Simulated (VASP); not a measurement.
Set up this calculation in VASP 6.6.1, as the native input.

```yaml
Task: single point
Functional: PBE
Dispersion: D3(BJ)
Potentials_or_basis: VASP PAW PBE potentials, release 64 (In_d, Bi_d, F)
Cutoff: 520 eV
k_mesh: 9 × 9 × 1
Occupations: gaussian, width 0.1 eV
Spin: no spin polarisation
Dipole_correction: yes
Further_INCAR_settings: ALGO = Fast; EDIFF = 1e-07; NBANDS = 29
```

The structure of InBiF2 lies in POSCAR:

```
InBiF2
1.0
    5.1219425371      0.0000000000      0.0000000000
   -2.5609712685      4.4357323538      0.0000000000
    0.0000000000      0.0000000000     33.8133333376
In Bi F
1 1 2
Direct
    0.3333333333      0.6666666667      0.4803647526
    0.6666666667      0.3333333333      0.4658817456
    0.3333333333      0.6666666667      0.5392911800
    0.6666666667      0.3333333333      0.4054323531
```

The cell was built by a generator and needn't be a form met in nature.

These files were run (other wordings do the same):

INCAR

```
SYSTEM = InBiF2
  PREC = Accurate
  ENCUT = 520
  EDIFF = 1E-7
  ISMEAR = 0
  SIGMA = 0.1
  LREAL = .False.
  LASPH = .True.
  NELM = 100
  ALGO = Fast
  ISIF = 2
  LWAVE = .False.
  LCHARG = .False.
  LDIPOL = .True.
  IDIPOL = 3
  DIPOL = 0.5 0.5 0.473
  GGA = PE
  IVDW = 12
  NBANDS = 29
```

KPOINTS

```
Automatic mesh
0
Gamma
  9 9 1
  0 0 0
```

Potentials or basis: VASP PAW PBE potentials, release 64 (In_d, Bi_d, F).

The run is started by

```bash
$ cat potpaw_PBE.64/In_d/POTCAR potpaw_PBE.64/Bi_d/POTCAR potpaw_PBE.64/F/POTCAR > POTCAR
$ mpirun -np 1 vasp_std > vasp.out
```

It gave:

- Largest force: 0.128 eV/Å
- Band gap on the k mesh: none (metal or under the smearing width)
- Dispersion energy per atom: -0.081 eV

Caveat: spin-orbit coupling is left out, which moves the levels of the heavy elements.

It took 8.6 min on 1 thread of Intel(R) Xeon(R) 6975P-C (Granite Rapids), with other jobs on the host, peak memory 0.97 GiB.
